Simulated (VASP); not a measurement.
Method: G0W0 on PBE orbitals, VASP's PBE PAW potentials (set 64) (plane waves; VASP 6.6.1).

Input for VASP

### INCAR
```
ALGO = EVGW0
ENCUT = 500
ENCUTGW = 170
GGA = PE
ISMEAR = 0
LASPH = .TRUE.
LCHARG = .FALSE.
LREAL = .FALSE.
LSPECTRALGW = .TRUE.
LWAVE = .TRUE.
NBANDS = 96
NBANDSGW = 21
NELMGW = 1
NOMEGA = 64
PREC = Normal
SIGMA = 0.01
SYSTEM = PbSe
```

KPOINTS:
```
K-points
0
Gamma
5 5 5
```

POSCAR:
```
PbSe
1
    0.0000000000     3.0908250000     3.0908250000
    3.0908250000     0.0000000000     3.0908250000
    3.0908250000     3.0908250000     0.0000000000
Pb Se
1 1
Direct
  0.0000000000   0.0000000000   0.0000000000
  0.5000000000   0.5000000000   0.5000000000
```

POTCAR, in this order: Pb_d_GW Se_GW (PBE.64 set). Program: vasp_std. Read from the step before: W*.

Output

OSZICAR:
```
energies w=
    0.000    0.000    1.454    0.000    2.905    0.000    4.350    0.000
    5.787    0.000    7.213    0.000    8.625    0.000   10.023    0.000
   11.405    0.000   12.770    0.000   14.117    0.000   15.447    0.000
   16.759    0.000   18.055    0.000   19.334    0.000   20.598    0.000
   21.849    0.000   23.087    0.000   24.315    0.000   25.534    0.000
   26.747    0.000   27.954    0.000   29.160    0.000   30.365    0.000
   31.573    0.000   32.786    0.000   34.006    0.000   35.237    0.000
   36.482    0.000   37.743    0.000   39.025    0.000   40.332    0.000
   41.666    0.000   43.034    0.000   44.439    0.000   45.887    0.000
   47.383    0.000   48.935    0.000   50.550    0.000   52.236    0.000
   54.002    0.000   55.859    0.000   57.819    0.000   59.896    0.000
   62.107    0.000   64.469    0.000   67.006    0.000   69.743    0.000
   72.711    0.000   75.949    0.000   79.500    0.000   83.420    0.000
   87.778    0.000   92.657    0.000   98.166    0.000  104.441    0.000
  111.662    0.000  120.066    0.000  129.975    0.000  141.835    0.000
  156.287    0.000  174.277    0.000  197.272    0.000  227.669    0.000
NQ=   1    0.0000    0.0000    0.0000,
 performed        274000 updates of chi_q(r,r)
NQ=   2    0.2000    0.0000    0.0000,
 performed        785000 updates of chi_q(r,r)
NQ=   3    0.4000    0.0000    0.0000,
 performed       1296000 updates of chi_q(r,r)
NQ=   4    0.2000    0.2000    0.0000,
 performed       1751000 updates of chi_q(r,r)
NQ=   5    0.4000    0.2000    0.0000,
 performed       2440000 updates of chi_q(r,r)
NQ=   6   -0.4000    0.2000    0.0000,
 performed       3129000 updates of chi_q(r,r)
NQ=   7   -0.2000    0.2000    0.0000,
 performed       3705000 updates of chi_q(r,r)
NQ=   8    0.4000    0.4000    0.0000,
 performed       4160000 updates of chi_q(r,r)
NQ=   9   -0.4000    0.4000    0.0000,
 performed       4736000 updates of chi_q(r,r)
NQ=  10   -0.4000    0.4000    0.2000,
 performed       5433000 updates of chi_q(r,r)
 resolving degeneracies of screened two electron integrals
```

**OUTCAR**
```


 k-point   1 :       0.0000    0.0000    0.0000
  band No.  KS-energies  QP-energies   sigma(KS)   V_xc(KS)     V^pw_x(r,r')   Z            occupation Imag(sigma)

      1    -136.5519    -162.0819     -28.5945       5.4470     -36.1603       0.7500       2.0000       1.0424
      2     -13.8561     -21.9301     -20.3745      -9.8443     -25.2324       0.7667       2.0000       0.9507
      3     -13.8561     -21.9301     -20.3745      -9.8443     -25.2324       0.7667       2.0000       0.9507
      4     -13.8561     -21.9301     -20.3745      -9.8443     -25.2324       0.7667       2.0000       0.9507
      5     -13.8509     -21.9518     -20.4070      -9.8781     -25.3205       0.7694       2.0000       0.9727
      6     -13.8509     -21.9518     -20.4070      -9.8781     -25.3205       0.7694       2.0000       0.9727
      7     -10.4604     -11.4966     -13.3037     -11.9057     -19.3540       0.7412       2.0000       2.2043
      8      -3.4646      -4.7633     -13.8699     -12.2347     -15.9028       0.7942       2.0000       0.7576
      9       1.1446       0.4856     -12.3247     -11.4748     -14.1821       0.7755       2.0000       0.5620
     10       1.1446       0.4856     -12.3247     -11.4748     -14.1821       0.7755       2.0000       0.5620
     11       1.1446       0.4856     -12.3247     -11.4748     -14.1821       0.7755       2.0000       0.5620
     12       7.5380       7.7184      -9.8544     -10.0780      -5.9234       0.8068       0.0000      -0.7381
     13       7.5380       7.7184      -9.8544     -10.0780      -5.9234       0.8068       0.0000      -0.7381
     14       7.5380       7.7184      -9.8544     -10.0780      -5.9234       0.8068       0.0000      -0.7381
     15       9.4781       9.5411      -7.9478      -8.0251      -3.9634       0.8151       0.0000      -0.6336
     16       9.4781       9.5411      -7.9478      -8.0251      -3.9634       0.8151       0.0000      -0.6336
     17       9.4781       9.5411      -7.9478      -8.0251      -3.9634       0.8151       0.0000      -0.6336
     18      11.0993      11.2541      -8.1577      -8.3444      -3.8148       0.8288       0.0000      -0.7807
     19      11.1556      11.3283      -6.1328      -6.3426      -1.7055       0.8227       0.0000      -0.7689
     20      11.8823      12.0517      -8.9230      -9.1295      -4.6631       0.8200       0.0000      -0.7970
     21      11.8823      12.0517      -8.9230      -9.1295      -4.6631       0.8200       0.0000      -0.7970

 k-point   2 :       0.2000    0.0000    0.0000
  band No.  KS-energies  QP-energies   sigma(KS)   V_xc(KS)     V^pw_x(r,r')   Z            occupation Imag(sigma)

      1    -136.5520    -162.0595     -28.5944       5.4462     -36.1603       0.7493       2.0000       1.0424
      2     -13.8595     -21.9468     -20.3897      -9.8682     -25.2911       0.7686       2.0000       0.9735
      3     -13.8595     -21.9468     -20.3897      -9.8682     -25.2911       0.7686       2.0000       0.9735
      4     -13.8548     -21.9342     -20.3748      -9.8442     -25.2333       0.7672       2.0000       0.9521
      5     -13.8448     -21.9430     -20.3990      -9.8574     -25.2719       0.7682       2.0000       0.9560
      6     -13.8448     -21.9430     -20.3990      -9.8574     -25.2719       0.7682       2.0000       0.9560
      7     -10.1830     -11.1708     -13.3914     -12.0561     -19.3868       0.7398       2.0000       2.1526
      8      -4.2722      -5.6655     -13.5662     -11.8008     -16.1126       0.7892       2.0000       0.9336
      9       1.2447       0.5668     -12.3299     -11.4574     -14.1112       0.7768       2.0000       0.5378
     10       1.2447       0.5668     -12.3299     -11.4574     -14.1112       0.7768       2.0000       0.5378
     11       1.6818       1.0140     -12.3105     -11.4593     -13.5714       0.7845       2.0000       0.4381
     12       5.6174       5.6914      -9.4702      -9.5617      -6.1335       0.8091       0.0000      -0.5010
     13       6.2494       6.3176      -9.6382      -9.7226      -6.2062       0.8074       0.0000      -0.5571
     14       6.2494       6.3176      -9.6382      -9.7226      -6.2062       0.8074       0.0000      -0.5571
     15       9.3110       9.3869      -7.5245      -7.6173      -3.4437       0.8176       0.0000      -0.6671
     16      10.2626      10.3993      -8.0379      -8.2056      -3.8924       0.8154       0.0000      -0.6951
     17      10.2626      10.3993      -8.0379      -8.2056      -3.8924       0.8154       0.0000      -0.6951
     18      13.2032      13.5105      -7.7746      -8.1443      -3.1555       0.8309       0.0000      -0.9848
     19      13.8573      14.2252      -9.0112      -9.4551      -4.3407       0.8286       0.0000      -1.0449
     20      13.8573      14.2252      -9.0112      -9.4551      -4.3407       0.8286       0.0000      -1.0449
     21      14.0412      14.3676      -7.6342      -8.0280      -2.9701       0.8288       0.0000      -1.0027

 k-point   3 :       0.4000    0.0000    0.0000
  band No.  KS-energies  QP-energies   sigma(KS)   V_xc(KS)     V^pw_x(r,r')   Z            occupation Imag(sigma)

      1    -136.5520    -162.0215     -28.5944       5.4459     -36.1603       0.7482       2.0000       1.0424
      2     -13.8712     -21.9476     -20.3785      -9.8710     -25.2914       0.7686       2.0000       0.9879
      3     -13.8712     -21.9476     -20.3785      -9.8710     -25.2914       0.7686       2.0000       0.9879
      4     -13.8532     -21.9344     -20.3734      -9.8437     -25.2328       0.7675       2.0000       0.9547
      5     -13.8284     -21.9483     -20.4216      -9.8598     -25.2877       0.7688       2.0000       0.9517
      6     -13.8284     -21.9483     -20.4216      -9.8598     -25.2877       0.7688       2.0000       0.9517
      7      -9.5942     -10.4273     -13.6317     -12.4938     -19.5663       0.7322       2.0000       2.0480
      8      -5.5233      -7.1713     -13.1380     -11.0602     -16.1983       0.7932       2.0000       1.1662
      9       1.4801       0.7737     -12.4257     -11.5170     -14.1039       0.7774       2.0000       0.5005
     10       1.4801       0.7737     -12.4257     -11.5170     -14.1039       0.7774       2.0000       0.5005
     11       2.5293       1.8857     -11.9835     -11.1746     -12.4131       0.7956       2.0000       0.2734
     12       3.7331       3.6733      -9.6516      -9.5778      -7.0836       0.8089       0.0000      -0.3159
     13       4.8640       4.8453      -9.4529      -9.4299      -6.4661       0.8108       0.0000      -0.4287
     14       4.8640       4.8453      -9.4529      -9.4299      -6.4661       0.8108       0.0000      -0.4287
     15      10.6357      10.8290      -7.7245      -7.9611      -3.3621       0.8167       0.0000      -0.7984
     16      12.2178      12.5853      -8.1624      -8.6128      -3.6924       0.8160       0.0000      -0.8283
     17      12.2178      12.5853      -8.1624      -8.6128      -3.6924       0.8160       0.0000      -0.8283
     18      13.9282      14.3994      -8.2127      -8.7822      -3.5229       0.8273       0.0000      -1.0518
     19      15.6716      16.0853      -8.0397      -8.5380      -3.0910       0.8303       0.0000      -1.1778
     20      15.6716      16.0853      -8.0397      -8.5380      -3.0910       0.8303       0.0000      -1.1778
     21      17.6853      18.4182      -8.9964      -9.8759      -3.9120       0.8334       0.0000      -1.3350

 k-point   4 :       0.2000    0.2000    0.0000
  band No.  KS-energies  QP-energies   sigma(KS)   V_xc(KS)     V^pw_x(r,r')   Z            occupation Imag(sigma)

      1    -136.5520    -162.0777     -28.5944       5.4465     -36.1603       0.7499       2.0000       1.0424
      2     -13.8762     -21.9199     -20.3547      -9.8866     -25.2931       0.7684       2.0000       0.9998
      3     -13.8616     -21.9268     -20.3643      -9.8418     -25.2238       0.7665       2.0000       0.9525
      4     -13.8450     -21.9531     -20.4158      -9.8796     -25.3288       0.7696       2.0000       0.9724
      5     -13.8428     -21.9419     -20.3946      -9.8484     -25.2508       0.7680       2.0000       0.9490
      6     -13.8428     -21.9419     -20.3946      -9.8484     -25.2508       0.7680       2.0000       0.9490
      7     -10.0835     -11.0945     -13.4624     -12.0964     -19.4200       0.7401       2.0000       2.1238
      8      -4.2433      -5.6546     -13.6196     -11.8321     -16.1082       0.7896       2.0000       0.9096
      9       0.6517      -0.0907     -12.0510     -11.0968     -14.0206       0.7781       2.0000       0.6068
     10       0.6517      -0.0907     -12.0510     -11.0968     -14.0206       0.7781       2.0000       0.6068
     11       2.0185       1.3225     -12.4405     -11.5531     -13.6443       0.7843       2.0000       0.4131
     12       4.8073       4.8522      -9.6571      -9.7126      -6.6728       0.8082       0.0000      -0.4286
     13       7.4648       7.7126      -9.8370     -10.1449      -5.9767       0.8048       0.0000      -0.7026
     14       7.4648       7.7126      -9.8370     -10.1449      -5.9767       0.8048       0.0000      -0.7026
     15       7.9199       7.8893      -7.4335      -7.3960      -3.6547       0.8174       0.0000      -0.5605
     16      11.5751      11.7921      -8.2949      -8.5599      -3.9159       0.8187       0.0000      -0.8245
     17      11.5751      11.7921      -8.2949      -8.5599      -3.9159       0.8187       0.0000      -0.8245
     18      11.9246      12.1392      -8.4013      -8.6609      -4.0103       0.8265       0.0000      -0.8264
     19      12.3396      12.5619      -8.9207      -9.1908      -4.5689       0.8228       0.0000      -0.8346
     20      13.9016      14.1899      -6.6684      -7.0182      -2.0282       0.8243       0.0000      -0.9162
     21      16.6623      17.1935      -8.8091      -9.4415      -3.8368       0.8400       0.0000      -1.3419

 k-point   5 :       0.4000    0.2000    0.0000
  band No.  KS-energies  QP-energies   sigma(KS)   V_xc(KS)     V^pw_x(r,r')   Z            occupation Imag(sigma)

      1    -136.5520    -162.0136     -28.5944       5.4458     -36.1603       0.7480       2.0000       1.0424
      2     -13.8989     -21.8887     -20.2965      -9.8966     -25.2602       0.7682       2.0000       1.0216
      3     -13.8586     -21.9330     -20.3671      -9.8428     -25.2277       0.7672       2.0000       0.9538
      4     -13.8529     -21.9495     -20.4018      -9.8733     -25.3084       0.7690       2.0000       0.9762
      5     -13.8338     -21.9462     -20.4063      -9.8515     -25.2628       0.7686       2.0000       0.9486
...
```
(Selected blocks of OUTCAR.)

The mesh is coarse and the basis finite, so the quasiparticle values are not converged. The mesh also misses the L point (0.5, 0, 0), where PbSe has its band edges, and spin–orbit coupling, which is strong in Pb, is left out. The smallest gap in the table is therefore not PbSe's band gap, but far larger. VASP warned that its frequency grid is unfit for quasiparticle energies. The Pb 5s and 5d levels (bands 1 to 6) come out far too deep in the QP column, so their shifts shouldn't be read as real quasiparticle corrections.

The structure comes from a computed database's PbSe entry (Fm-3m); how it stands against other phases isn't given here. The cell was not relaxed at this level.
